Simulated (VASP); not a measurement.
# CuS (F-43m) in VASP: further runs

One crystal, CuS, is run at these levels: r2SCAN+U; tasks: single point.

Program: VASP 6.6.1. These are calculated values, not measurements. Logs are shortened: lines on timing, memory, paths and dates and some standing lists are left out, and cuts for length are marked.

## 1. The structure

Symmetry: F-43m, No. 216, cubic system. Conventional cell: a = 5.638 Å, b = 5.638 Å, c = 5.638 Å, α = 90.00°, β = 90.00°, γ = 90.00°. Cu (site symmetry -43m) has 4 S at 2.44 Å as nearest neighbours. S (site symmetry -43m) has 4 Cu at 2.44 Å as nearest neighbours.

Measurements of this composition are mostly on another form, of space group No. 194.

## 2. Single point, r2SCAN+U, collinear spin, ferromagnetic start

Input file INCAR:

```
PREC = Accurate
ENCUT = 520
EDIFF = 1E-7
ISMEAR = 0
SIGMA = 0.05
LREAL = False
LASPH = True
NELM = 60
ALGO = Normal
ISIF = 2
LWAVE = False
LCHARG = False
ISPIN = 2
MAGMOM = 0.6 0
LORBIT = 11
LMAXMIX = 4
LDAU = True
LDAUTYPE = 2
LDAUL = 2 -1
LDAUU = 4 0
LDAUJ = 0 0
LDAUPRINT = 1
METAGGA = R2SCAN
LMIXTAU = True
NBANDS = 20
```

Input file KPOINTS:

```
regular mesh
0
Gamma
  6 6 6
```

Input file POSCAR:

```
CuS
1.0
    0.0000000000      2.8189258500      2.8189258500
    2.8189258500      0.0000000000      2.8189258500
    2.8189258500      2.8189258500      0.0000000000
Cu S
1 1
Direct
    0.0000000000      0.0000000000      0.0000000000
    0.2500000000      0.2500000000      0.2500000000
```

Potentials or basis: VASP PAW PBE potentials, release 64 (Cu, S).

On the command line:

```sh
> cat potpaw_PBE.64/Cu/POTCAR potpaw_PBE.64/S/POTCAR > POTCAR
> mpirun -np 1 vasp_std > vasp.out
```

OUTCAR:

```text
PREC = Accurate
   ENCUT = 520
   EDIFF = 1E-7
   ISMEAR = 0
   LREAL = False
   LASPH = True
   NELM = 60
   ISIF = 2
   ISPIN = 2
   LORBIT = 11
   METAGGA = R2SCAN

 ion  position               nearest neighbor table
   1  0.000  0.000  0.000-   2 2.44   2 2.44   2 2.44   2 2.44
   2  0.250  0.250  0.250-   1 2.44   1 2.44   1 2.44   1 2.44

  LATTYP: Found a face centered cubic cell.
 ALAT       =     5.6378517000

  Lattice vectors:

 A1 = (   0.0000000000,   2.8189258500,   2.8189258500)
 A2 = (   2.8189258500,   0.0000000000,   2.8189258500)
 A3 = (   2.8189258500,   2.8189258500,   0.0000000000)

Analysis of symmetry for initial positions (statically):
=====================================================================
 Subroutine PRICEL returns:
 Original cell was already a primitive cell.

 Routine SETGRP: Setting up the symmetry group for a
 face centered cubic supercell.

 Subroutine GETGRP returns: Found 24 space group operations
 (whereof 24 operations were pure point group operations)
 out of a pool of 48 trial point group operations.

The static configuration has the point symmetry T_d .

Analysis of symmetry for dynamics (positions and initial velocities):
=====================================================================
 Subroutine PRICEL returns:
 Original cell was already a primitive cell.

 Routine SETGRP: Setting up the symmetry group for a
 face centered cubic supercell.

 Subroutine GETGRP returns: Found 24 space group operations
 (whereof 24 operations were pure point group operations)
 out of a pool of 48 trial point group operations.

The dynamic configuration has the point symmetry T_d .

Analysis of structural, dynamic, and magnetic symmetry:
=====================================================================
 Subroutine PRICEL returns:
 Original cell was already a primitive cell.

 Routine SETGRP: Setting up the symmetry group for a
 face centered cubic supercell.

 Subroutine GETGRP returns: Found 24 space group operations
 (whereof 24 operations were pure point group operations)
 out of a pool of 48 trial point group operations.

The overall configuration has the point symmetry T_d .

 Subroutine INISYM returns: Found 24 space group operations
 (whereof 24 operations are pure point group operations),
 and found     1 'primitive' translations

----------------------------------------------------------------------------------------

                                     Primitive cell

  volume of cell :      44.8003

  direct lattice vectors                    reciprocal lattice vectors
     0.000000000  2.818925850  2.818925850    -0.177372526  0.177372526  0.177372526
     2.818925850  0.000000000  2.818925850     0.177372526 -0.177372526  0.177372526
     2.818925850  2.818925850  0.000000000     0.177372526  0.177372526 -0.177372526

  length of vectors
     3.986563168  3.986563168  3.986563168     0.307218228  0.307218228  0.307218228

  position of ions in fractional coordinates (direct lattice)
     0.000000000  0.000000000  0.000000000
     0.250000000  0.250000000  0.250000000

  ion indices of the primitive-cell ions
   primitive index   ion index
                 1           1
                 2           2

----------------------------------------------------------------------------------------

 KPOINTS: regular mesh

Automatic generation of k-mesh.
 Grid dimensions read from file:
 generate k-points for:    6    6    6

 Generating k-lattice:

  Cartesian coordinates                     Fractional coordinates (reciprocal lattice)
    -0.029562088  0.029562088  0.029562088     0.166666667  0.000000000  0.000000000
     0.029562088 -0.029562088  0.029562088     0.000000000  0.166666667  0.000000000
     0.029562088  0.029562088 -0.029562088     0.000000000  0.000000000  0.166666667

  Length of vectors
     0.051203038  0.051203038  0.051203038

  Shift w.r.t. Gamma in fractional coordinates (k-lattice)
     0.000000000  0.000000000  0.000000000

 Subroutine IBZKPT returns following result:
 ===========================================

 Found     16 irreducible k-points:

 Following reciprocal coordinates:
            Coordinates               Weight
  0.000000  0.000000  0.000000      1.000000
  0.166667  0.000000  0.000000      8.000000
  0.333333  0.000000  0.000000      8.000000
  0.500000  0.000000  0.000000      4.000000
  0.166667  0.166667  0.000000      6.000000
  0.333333  0.166667  0.000000     24.000000
[... 8 lines left out ...]
 -0.333333  0.333333  0.166667     24.000000
 -0.333333  0.500000  0.166667     12.000000
   k-points           NKPTS =     16   k-points in BZ     NKDIM =     16   number of bands    NBANDS=     20
   number of dos      NEDOS =    301   number of ions     NIONS =      2
   total plane-waves  NPLWV =  27000
   dimension x,y,z NGX =    30 NGY =   30 NGZ =   30
   dimension x,y,z NGXF=    60 NGYF=   60 NGZF=   60
   ions per type =               1   1
   NGX,Y,Z   is equivalent  to a cutoff of  12.51, 12.51, 12.51 a.u.
   NGXF,Y,Z  is equivalent  to a cutoff of  25.02, 25.02, 25.02 a.u.
 SYSTEM =  unknown system
   PREC   = accura    normal or accurate (medium, high low for compatibility)
   ISTART =      0    job   : 0-new  1-cont  2-samecut
   ICHARG =      2    charge: 1-file 2-atom 10-const
   ISPIN  =      2    spin polarized calculation?
   LNONCOLLINEAR =      F non collinear calculations
   LSORBIT =      F    spin-orbit coupling
   LASPH  =      T    aspherical Exc in radial PAW
   ENCUT  =  520.0 eV  38.22 Ry    6.18 a.u.   7.41  7.41  7.41*2*pi/ulx,y,z
   NELM   =     60;   NELMIN=  2; NELMDL= -5     # of ELM steps
   EDIFF  = 0.1E-06   stopping-criterion for ELM
   LREAL  =      F    real-space projection
   EDIFFG = 0.1E-05   stopping-criterion for IOM
   NSW    =      0    number of steps for IOM
   IBRION =     -1    ionic relax: 0-MD 1-quasi-New 2-CG
   NFREE  =      0    steps in history (QN), initial steepest desc. (CG)
   ISIF   =      2    stress and relaxation
   ISYM   =      2    0-nonsym 1-usesym 2-fastsym
   POTIM  = 0.5000    time-step for ionic-motion
   TEBEG  =    0.0;   TEEND  =   0.0 temperature during run
   PSTRESS=    0.0 pullay stress
   NELECT =      17.0000    total number of electrons
   NUPDOWN=      -1.0000    fix difference up-down
   EMIN   =  10.00;   EMAX   =-10.00  energy-range for DOS
   EFERMI =   0.00;   METHOD = LEGACY
   ISMEAR =     0;   SIGMA  =   0.05  broadening in eV -4-tet -1-fermi 0-gaus
   EFERMI_NEDOS =   21; number of points for ismear=-14 and -15
   IALGO  =     38    algorithm
   IMIX   =      4    mixing-type and parameters
     AMIX     =   0.40;   BMIX     =  1.00
     AMIX_MAG =   1.60;   BMIX_MAG =  1.00
  volume/ion in A,a.u.               =      22.40       151.16
  Fermi-wavevector in a.u.,A,eV,Ry     =   1.185216  2.239733 19.112605  1.404737
  Thomas-Fermi vector in A             =   2.321414
   LORBIT       =     11    0 simple, 1 ext, 2 COOP (PROOUT), +10 PAW based schemes
 LDA+U is selected, type is set to LDAUTYPE =  2
   angular momentum for each species LDAUL =     2   -1
   U (eV)           for each species LDAUU =   4.0  0.0
   J (eV)           for each species LDAUJ =   0.0  0.0
   METAGGA = R2SCAN    functional components
   LHFCALC =     F    Hartree Fock is set to
   AEXX    =    0.0000 exact exchange contribution
   IVDW    =     0    specifies the selected vdW correction
   LEPSILON=     F    determine dielectric tensor
   LRPA    =     F    only Hartree local field effects (RPA)
 spin polarized calculation
 Gauss-broadening in eV      SIGMA  =   0.05
  energy-cutoff  :      520.00
  volume of cell :       44.80
 maximum number of plane-waves:      1243
 NGX is ok and might be reduce to    30
   NGX = 15   NGY = 15   NGZ = 15

 number of electron      17.0000014 magnetization       0.7769398

 Free energy of the ion-electron system (eV)
  ---------------------------------------------------
  ext. energy  EPLUGINS =         0.00000000
  ---------------------------------------------------
  free energy    TOTEN  =       -21.35111769 eV

  energy without entropy =      -21.34685369  energy(sigma->0) =      -21.34898569

atom =   1  type =  1  l = 2

 onsite density matrix

spin component  1

  0.9407 -0.0000  0.0000 -0.0000  0.0000
 -0.0000  0.9407  0.0000 -0.0000 -0.0000
  0.0000  0.0000  0.9584 -0.0000  0.0000
 -0.0000 -0.0000 -0.0000  0.9407  0.0000
  0.0000 -0.0000  0.0000  0.0000  0.9584

spin component  2

  0.8883 -0.0000  0.0000  0.0000 -0.0000
 -0.0000  0.8883 -0.0000 -0.0000  0.0000
  0.0000 -0.0000  0.9497  0.0000  0.0000
  0.0000 -0.0000  0.0000  0.8883 -0.0000
 -0.0000  0.0000  0.0000 -0.0000  0.9497

 occupancies and eigenvectors

  o =  0.8883  v =  0.0000  0.0000  0.0000  0.0000  0.0000  0.0000  0.9977  0.0000 -0.0677  0.0000      0.0000  0.0000  0.0000  0.0000  0.0000  0.0000  0.0000  0.0000  0.0000  0.0000
  o =  0.8883  v =  0.0000  0.0000  0.0000  0.0000  0.0000  0.0000  0.0677 -0.0000  0.9977  0.0000      0.0000  0.0000  0.0000  0.0000  0.0000  0.0000  0.0000  0.0000  0.0000  0.0000
  o =  0.8883  v =  0.0000  0.0000  0.0000  0.0000  0.0000  1.0000  0.0000  0.0000  0.0000  0.0000      0.0000  0.0000  0.0000  0.0000  0.0000  0.0000  0.0000  0.0000  0.0000  0.0000
  o =  0.9407  v =  0.0000 -0.9621  0.0000  0.2726  0.0000  0.0000  0.0000  0.0000  0.0000  0.0000      0.0000  0.0000  0.0000  0.0000  0.0000  0.0000  0.0000  0.0000  0.0000  0.0000
  o =  0.9407  v =  0.0000  0.2726 -0.0000  0.9621 -0.0000  0.0000  0.0000  0.0000  0.0000  0.0000      0.0000  0.0000  0.0000  0.0000  0.0000  0.0000  0.0000  0.0000  0.0000  0.0000
  o =  0.9407  v =  1.0000  0.0000  0.0000  0.0000  0.0000  0.0000  0.0000  0.0000  0.0000  0.0000      0.0000  0.0000  0.0000  0.0000  0.0000  0.0000  0.0000  0.0000  0.0000  0.0000
  o =  0.9497  v =  0.0000  0.0000  0.0000  0.0000  0.0000  0.0000 -0.0000  0.9166  0.0000 -0.3998      0.0000  0.0000  0.0000  0.0000  0.0000  0.0000  0.0000  0.0000  0.0000  0.0000
  o =  0.9497  v =  0.0000  0.0000  0.0000  0.0000  0.0000  0.0000 -0.0000  0.3998 -0.0000  0.9166      0.0000  0.0000  0.0000  0.0000  0.0000  0.0000  0.0000  0.0000  0.0000  0.0000
  o =  0.9584  v =  0.0000 -0.0000 -0.9997  0.0000  0.0239  0.0000  0.0000  0.0000  0.0000  0.0000      0.0000  0.0000  0.0000  0.0000  0.0000  0.0000  0.0000  0.0000  0.0000  0.0000
  o =  0.9584  v =  0.0000 -0.0000 -0.0239 -0.0000 -0.9997  0.0000  0.0000  0.0000  0.0000  0.0000      0.0000  0.0000  0.0000  0.0000  0.0000  0.0000  0.0000  0.0000  0.0000  0.0000

 number of electron      17.0000016 magnetization       0.4583678

 Free energy of the ion-electron system (eV)
  ---------------------------------------------------
  ext. energy  EPLUGINS =         0.00000000
  ---------------------------------------------------
  free energy    TOTEN  =       -17.44431098 eV

  energy without entropy =      -17.44170546  energy(sigma->0) =      -17.44300822

 E-fermi :   1.4714     XC(G=0):  -9.5245

 val. band max:        1.4604644986   @ k =  -0.1667   0.1667   0.0000
 cond. band min:       1.5366553037   @ k =   0.3333   0.0000   0.0000
 fundamental gap:      0.0761908051
 Fermi energy:         1.4713895662

 spin component 1

 k-point     1 :       0.0000    0.0000    0.0000
  band No.  band energies     occupation
      1     -11.4313      1.00000
      2      -2.1637      1.00000
      3      -2.1636      1.00000
      4      -2.1636      1.00000
      5      -1.1376      1.00000
      6      -1.1376      1.00000
[... 344 lines left out ...]
      6      -0.8880      1.00000
[... 12 lines left out ...]
     19      21.4411      0.00000
     20      22.5394      0.00000
 Fermi energy:         1.4713895662

 spin component 2

 k-point     1 :       0.0000    0.0000    0.0000
  band No.  band energies     occupation
      1     -11.1071      1.00000
      2      -1.7361      1.00000
      3      -1.7361      1.00000
      4      -1.7361      1.00000
      5      -0.9626      1.00000
      6      -0.9626      1.00000
[... 357 lines left out ...]
     19      21.5610      0.00000
     20      22.7230      0.00000

------------------------ aborting loop because EDIFF is reached ----------------------------------------

  FORCE on cell =-STRESS in cart. coord.  units (eV):
  Direction    XX          YY          ZZ          XY          YZ          ZX
  --------------------------------------------------------------------------------------
  -------------------------------------------------------------------------------------
  Total       -3.4697221     -3.4697221     -3.4697221      0.0000000      0.0000000     -0.0000000
  in kB     -124.0864406   -124.0864406   -124.0864406      0.0000000      0.0000000     -0.0000000
  external PRESSURE =    -124.0864406 kB  Pullay stress =       0.0000000 kB

 VOLUME and BASIS-vectors are now :
 -----------------------------------------------------------------------------
  energy-cutoff  :      520.00
  volume of cell :       44.80
      direct lattice vectors                 reciprocal lattice vectors
     0.000000000  2.818925850  2.818925850    -0.177372526  0.177372526  0.177372526
     2.818925850  0.000000000  2.818925850     0.177372526 -0.177372526  0.177372526
     2.818925850  2.818925850  0.000000000     0.177372526  0.177372526 -0.177372526

 POSITION                                       TOTAL-FORCE (eV/Angst)
 -----------------------------------------------------------------------------------
      0.00000      0.00000      0.00000        -0.000000     -0.000000     -0.000000
      1.40946      1.40946      1.40946         0.000000      0.000000      0.000000
 -----------------------------------------------------------------------------------
    total drift:                                0.000025      0.000025      0.000025

  FREE ENERGIE OF THE ION-ELECTRON SYSTEM (eV)
  ---------------------------------------------------
  free  energy   TOTEN  =       -17.4443109761 eV

  energy  without entropy=      -17.4417054596  energy(sigma->0) =      -17.44300822

 total charge

# of ion       s       p       d       tot
------------------------------------------
    1        0.324   0.257   9.284   9.865
    2        1.332   2.278   0.000   3.610
--------------------------------------------------
tot          1.656   2.535   9.284  13.475

 magnetization (x)

# of ion       s       p       d       tot
------------------------------------------
    1       -0.005   0.010   0.175   0.179
    2        0.009   0.181   0.000   0.189
--------------------------------------------------
tot          0.003   0.191   0.175   0.369
```

Wall time 5.5 min (1 thread of AMD EPYC, shared host); peak memory 0.17 GiB.

What came out:

| Quantity | Value |
| --- | --- |
| Free energy | -17.4443 eV |
| Pressure | -12.4 GPa |
| Band gap on the k mesh | none (metal or under the smearing width) |
| Net moment | 0.46 μB per cell |
| Site moments | Cu +0.18; S +0.19 μB |
| Valence electrons inside the program's atomic spheres | Cu 9.87; S 3.61 |

Levels at points of the mesh, in eV from the Fermi level:
Spin up:
| k point | band 6 | band 7 | band 8 | band 9 | band 10 | band 11 | band 12 | band 13 |
| --- | --- | --- | --- | --- | --- | --- | --- | --- |
| (0.00, 0.00, 0.00) | -2.61 | 0.61 | 0.61 | 0.61 | 3.18 | 8.05 | 8.05 | 8.05 |
| (0.50, 0.00, 0.00) | -2.57 | -2.44 | -0.11 | -0.11 | 4.78 | 8.36 | 8.36 | 9.26 |
| (0.50, 0.50, 0.00) | -2.50 | -2.14 | -1.28 | -1.28 | 4.86 | 5.68 | 11.19 | 12.91 |
Spin down:
```
           k point  band 6  band 7  band 8  band 9  band 10  band 11
(0.00, 0.00, 0.00)   -2.43    1.06    1.06    1.06     3.29     8.15
(0.50, 0.00, 0.00)   -2.32   -1.93    0.29    0.29     4.90     8.49
(0.50, 0.50, 0.00)   -1.99   -1.96   -0.89   -0.89     4.97     5.82
```

Eigenvalues of the final occupation matrices:
| site | spin | trace | eigenvalues |
| --- | --- | --- | --- |
| site 1 d | 1 | 4.74 | 0.94 0.94 0.94 0.96 0.96 |
| site 1 d | 2 | 4.56 | 0.89 0.89 0.89 0.95 0.95 |

Caveat: the PAW data sets were made with another functional, which shifts forces and pressure a little; a cell with one magnetic atom can't hold antiferromagnetic order, which such compounds often take.

## 3. Single point, r2SCAN+U, collinear spin, random start

INCAR: that of step 2 with these lines changed.

```diff
@@ -7,3 +7,3 @@
 LASPH = True
-NELM = 60
+NELM = 100
 ALGO = Normal
@@ -11,5 +11,5 @@
 LWAVE = False
-LCHARG = False
+LCHARG = True
 ISPIN = 2
-MAGMOM = 0.6 0
+MAGMOM = -0.35 0
 LORBIT = 11
@@ -24,2 +24,4 @@
 LMIXTAU = True
+LELF = True
+LVHAR = True
 NBANDS = 20
```

KPOINTS is that of step 2.

POSCAR is that of step 2.

Potentials or basis: VASP PAW PBE potentials, release 64 (Cu, S).

On the command line:

```sh
> cat potpaw_PBE.64/Cu/POTCAR potpaw_PBE.64/S/POTCAR > POTCAR
> mpirun -np 1 vasp_std > vasp.out
```

Run time: 5.7 min. Hardware: 1 thread of AMD EPYC, shared host; peak memory 0.17 GiB.

Results (log left out):

```
Free energy                                           : -17.4443 eV
Pressure                                              : -12.4 GPa
Band gap on the k mesh                                : none (metal or under the smearing width)
Net moment                                            : -0.46 μB per cell
Site moments                                          : Cu -0.18; S -0.19 μB
Valence electrons inside the program's atomic spheres : Cu 9.87; S 3.61
```

Levels at points of the mesh, in eV from the Fermi level:
Spin up:
```csv
k point,band 4,band 5,band 6,band 7,band 8,band 9,band 10,band 11,band 12,band 13
"(0.00, 0.00, 0.00)",-3.21,-2.43,-2.43,1.06,1.06,1.06,3.29,8.15,8.15,8.15
"(0.50, 0.00, 0.00)",-3.10,-2.32,-2.32,-1.93,0.29,0.29,4.90,8.49,8.49,9.43
"(0.50, 0.50, 0.00)",-2.73,-2.33,-1.99,-1.96,-0.89,-0.89,4.97,5.82,11.38,13.06
```
Spin down:
| k point | band 7 | band 8 | band 9 | band 10 | band 11 | band 12 |
| --- | --- | --- | --- | --- | --- | --- |
| (0.00, 0.00, 0.00) | 0.61 | 0.61 | 0.61 | 3.18 | 8.05 | 8.05 |
| (0.50, 0.00, 0.00) | -2.44 | -0.11 | -0.11 | 4.78 | 8.36 | 8.36 |
| (0.50, 0.50, 0.00) | -2.14 | -1.28 | -1.28 | 4.86 | 5.68 | 11.19 |

Eigenvalues of the final occupation matrices:
```tsv
site	spin	trace	eigenvalues
site 1 d	1	4.56	0.89 0.89 0.89 0.95 0.95
site 1 d	2	4.74	0.94 0.94 0.94 0.96 0.96
```

Caveat: the PAW data sets were made with another functional, which shifts forces and pressure a little; a cell with one magnetic atom can't hold antiferromagnetic order, which such compounds often take.

[end of part 1 of 2]
